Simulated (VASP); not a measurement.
All values below come from revTPSS meta-GGA, VASP's PBE PAW potentials (set 64) (plane waves; VASP).

VASP input:

### INCAR
```
SYSTEM = Li2S
PREC = Accurate; ENCUT = 520; LREAL = .FALSE.
LASPH = .TRUE.
EDIFF = 1E-7; NELM = 100; ALGO = Normal
LMIXTAU = .TRUE.
ISMEAR = 0; SIGMA = 0.05
METAGGA = RTPSS
ISIF = 2
LWAVE = .FALSE.; LCHARG = .FALSE.
```

File POSCAR:
```
Li2S
5.5445390
  0.0000000000   0.4999999774   0.4999999774
  0.4999999774   0.0000000000   0.4999999774
  0.4999999774   0.4999999774   0.0000000000
Li S
2 1
Cartesian
  0.2499999887   0.2499999887   0.2499999887
  0.7499999661   0.7499999661   0.7499999661
  0.0000000000   0.4999999774   0.4999999774
```

### KPOINTS
```
Regular mesh
0
gamma
 7 7 7
0 0 0
```

POTCAR, in this order: Li_sv S (PBE.64 set). Program: vasp_std.

The resulting files:

### OSZICAR
```
       N       E                     dE             d eps       ncg     rms          rms(c)
DAV:   1     0.351461847995E+02    0.35146E+02   -0.59066E+03   400   0.120E+03
DAV:   2    -0.109364523710E+02   -0.46083E+02   -0.43958E+02   518   0.209E+02
DAV:   3    -0.183414848256E+02   -0.74050E+01   -0.73673E+01   738   0.629E+01
DAV:   4    -0.188049319611E+02   -0.46345E+00   -0.46239E+00   632   0.199E+01
DAV:   5    -0.188219223790E+02   -0.16990E-01   -0.16985E-01   644   0.298E+00    0.738E+00
DAV:   6    -0.133488266901E+02    0.54731E+01   -0.86768E+00   400   0.297E+01    0.224E+00
DAV:   7    -0.146721439984E+02   -0.13233E+01   -0.53215E+00   594   0.230E+01    0.262E+00
DAV:   8    -0.143514566886E+02    0.32069E+00   -0.47730E-01   568   0.101E+01    0.205E+00
DAV:   9    -0.148249442604E+02   -0.47349E+00   -0.34381E+00   446   0.164E+01    0.386E+00
DAV:  10    -0.157964470535E+02   -0.97150E+00   -0.44937E+00   446   0.174E+01    0.458E+00
DAV:  11    -0.147006539698E+02    0.10958E+01   -0.58331E+00   450   0.301E+01    0.196E+00
DAV:  12    -0.146762792977E+02    0.24375E-01   -0.48638E-01   424   0.106E+01    0.102E+00
DAV:  13    -0.146563011463E+02    0.19978E-01   -0.44133E-01   586   0.438E+00    0.277E-01
DAV:  14    -0.146385570883E+02    0.17744E-01   -0.36507E-02   564   0.180E+00    0.578E-01
DAV:  15    -0.146020022254E+02    0.36555E-01   -0.41532E-02   400   0.231E+00    0.580E-01
DAV:  16    -0.146132970370E+02   -0.11295E-01   -0.36142E-02   406   0.216E+00    0.895E-01
DAV:  17    -0.146115788193E+02    0.17182E-02   -0.60890E-03   636   0.896E-01    0.933E-01
DAV:  18    -0.146858907741E+02   -0.74312E-01   -0.12499E-01   448   0.261E+00    0.877E-01
DAV:  19    -0.146734708277E+02    0.12420E-01   -0.90929E-03   448   0.995E-01    0.820E-01
DAV:  20    -0.147095834231E+02   -0.36113E-01   -0.13786E-02   470   0.207E+00    0.591E-01
DAV:  21    -0.147340712899E+02   -0.24488E-01   -0.19978E-02   576   0.245E+00    0.184E-01
DAV:  22    -0.147373348173E+02   -0.32635E-02   -0.24295E-03   632   0.569E-01    0.195E-01
DAV:  23    -0.147292532862E+02    0.80815E-02   -0.85205E-03   458   0.106E+00    0.111E-01
DAV:  24    -0.147402487145E+02   -0.10995E-01   -0.16025E-02   466   0.185E+00    0.149E-01
DAV:  25    -0.147362398536E+02    0.40089E-02   -0.34106E-03   456   0.873E-01    0.124E-01
DAV:  26    -0.147381108321E+02   -0.18710E-02   -0.38565E-04   472   0.347E-01    0.113E-01
DAV:  27    -0.147389365886E+02   -0.82576E-03   -0.23645E-04   584   0.198E-01    0.119E-01
DAV:  28    -0.147407104031E+02   -0.17738E-02   -0.95537E-04   568   0.512E-01    0.929E-02
DAV:  29    -0.147416754492E+02   -0.96505E-03   -0.92890E-04   586   0.483E-01    0.810E-02
DAV:  30    -0.147416630741E+02    0.12375E-04   -0.33790E-05   466   0.925E-02    0.642E-02
DAV:  31    -0.147420058812E+02   -0.34281E-03   -0.44138E-04   570   0.362E-01    0.493E-02
DAV:  32    -0.147420338424E+02   -0.27961E-04   -0.14258E-04   598   0.203E-01    0.233E-02
DAV:  33    -0.147420210094E+02    0.12833E-04   -0.52780E-05   426   0.892E-02    0.117E-02
DAV:  34    -0.147420275134E+02   -0.65040E-05   -0.15221E-05   432   0.706E-02    0.103E-02
DAV:  35    -0.147420260521E+02    0.14613E-05   -0.40370E-06   440   0.319E-02    0.696E-03
DAV:  36    -0.147420261122E+02   -0.60116E-07   -0.15211E-05   484   0.660E-02    0.508E-03
DAV:  37    -0.147420249347E+02    0.11776E-05   -0.82411E-07   614   0.121E-02    0.370E-03
DAV:  38    -0.147420249627E+02   -0.28056E-07   -0.20099E-07   422   0.521E-03
   1 F= -.14742025E+02 E0= -.14742025E+02  d E =-.151443E-11
```

File OUTCAR:
```
------------------------ aborting loop because EDIFF is reached ----------------------------------------
  FORCE on cell =-STRESS in cart. coord.  units (eV):
  Direction    XX          YY          ZZ          XY          YZ          ZX
  --------------------------------------------------------------------------------------
  Total        0.8429670      0.8429670      0.8429670      0.0000000     -0.0000000      0.0000000
  in kB       31.6945706     31.6945706     31.6945706      0.0000000     -0.0000000      0.0000000
  external PRESSURE =      31.6945706 kB  Pullay stress =       0.0000000 kB
  volume of cell :       42.61
      direct lattice vectors                 reciprocal lattice vectors
     0.000000000  2.772269375  2.772269375    -0.180357654  0.180357654  0.180357654
     2.772269375  0.000000000  2.772269375     0.180357654 -0.180357654  0.180357654
     2.772269375  2.772269375  0.000000000     0.180357654  0.180357654 -0.180357654
 POSITION                                       TOTAL-FORCE (eV/Angst)
 -----------------------------------------------------------------------------------
      1.38613      1.38613      1.38613        -0.000000     -0.000000      0.000000
      4.15840      4.15840      4.15840         0.000000      0.000000      0.000000
      0.00000      0.00000      0.00000        -0.000000      0.000000     -0.000000
 -----------------------------------------------------------------------------------
    total drift:                                0.000000     -0.000000      0.000000
  FREE ENERGIE OF THE ION-ELECTRON SYSTEM (eV)
  ---------------------------------------------------
  free  energy   TOTEN  =       -14.7420249627 eV

  energy  without entropy=      -14.7420249627  energy(sigma->0) =      -14.74202496
```
(Selected blocks of OUTCAR.)

The compound is Li2S in the antifluorite structure. This cell is one point of a volume scan, at 0.94 of the reference volume.
